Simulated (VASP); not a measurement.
A run of VASP 6.6.1 is set up as follows.

The input INCAR:

```
PREC = Accurate ; ENCUT = 600
EDIFF = 1E-6 ; ISMEAR = -1
SIGMA = 0.05 ; LREAL = False
LASPH = True ; NELM = 60
ALGO = Normal ; ISIF = 3
LWAVE = False ; LCHARG = False
GGA = RE ; IVDW = 11
IBRION = 2 ; NSW = 60
EDIFFG = -0.005
```

The input KPOINTS:

```
regular mesh
0
Gamma
  9 9 9
```

File POSCAR:

```
GaF
1.0
    0.0000000000      2.5769602800      2.5769602800
    2.5769602800      0.0000000000      2.5769602800
    2.5769602800      2.5769602800      0.0000000000
Ga F
1 1
Direct
    0.2500000000      0.2500000000      0.2500000000
    0.0000000000      0.0000000000      0.0000000000
```

Potentials or basis: VASP PAW PBE potentials, release 64 (Ga_d, F).

Launch:

```console
$ cat potpaw_PBE.64/Ga_d/POTCAR potpaw_PBE.64/F/POTCAR > POTCAR
$ mpirun -np 1 vasp_std > vasp.out
```

Question: Predict the relaxed volume.

Answer: 25.09 Å³/atom.

Question: Estimate the dispersion energy per atom.

Answer: -0.241 eV.

Question: Estimate the relaxed cell.

Answer: a = 4.140 Å, b = 4.140 Å, c = 4.140 Å, α = 60.00°, β = 60.00°, γ = 60.00°.

The path:
```csv
step,energy change (eV),largest force (eV/Å),pressure (GPa),volume (Å³)
1,0.0000,0.0000,15.42,34.23
2,-0.5595,0.0000,4.52,43.05
3,-0.7094,0.0000,5.50,47.19
4,-0.6818,0.0000,-3.24,56.25
5,-0.7420,0.0000,-1.68,52.38
6,-0.7545,0.0000,0.44,49.79
7,-0.7550,0.0000,-0.10,50.30
8,-0.7551,0.0000,0.03,50.17
9,-0.7551,0.0000,-0.06,50.18
10,-0.7551,0.0000,0.04,50.17
11,-0.7551,0.0000,-0.01,50.18
```

Caveat: the volume moved by over 15 % at a fixed basis, so the end points are rough; the PAW data sets were made with another functional, which shifts forces and pressure a little.

The revPBE+D3 cell relaxation behind this (2 atoms in its input) took 2.9 min of wall time on one MPI rank of AMD EPYC 7R13 (Zen 3). The host was shared, so the time is rough.
